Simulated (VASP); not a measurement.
A cell of ZnTe (zinc blende) near equilibrium:

```xyz
2
Lattice="0.0000 3.0877 3.0877 3.0877 0.0000 3.0877 3.0877 3.0877 0.0000" Properties=species:S:1:pos:R:3 pbc="T T T"
Zn     0.0000     0.0000     0.0000
Te     1.5439     1.5439     1.5439
```

All values below come from PBE GGA, VASP's PBE PAW potentials (set 64) (plane waves; VASP).

Unless said otherwise, spin-orbit coupling is left out, though it shifts the bands of the heavy elements here.

| run | ΔE (meV/atom) | σxx | σyy | σzz | largest shear component, with its sign (GPa) | largest force (eV/Å) | gap (eV) |
|---|---|---|---|---|---|---|---|
| as it is | 0.0 | 0.14 | 0.14 | 0.14 | 0.00 | 0.000 | 1.08 |
| after one change | 4.2 | -1.70 | -0.78 | -0.78 | 0.00 | 0.000 | 0.91 |
Stress is in GPa, positive when the cell is compressed; gaps are those on the k-mesh, and 0.00 means metallic.

Q: Name the change that produced these shifts.
A) atom 1 (Zn) moved by -0.200 Å along x
B) isotropic strain of -1.0 %
C) uniaxial strain of +3.0 % along x
D) isotropic strain of -3.0 %

A: C, uniaxial strain of +3.0 % along x

The compound is ZnTe in the zinc blende structure.
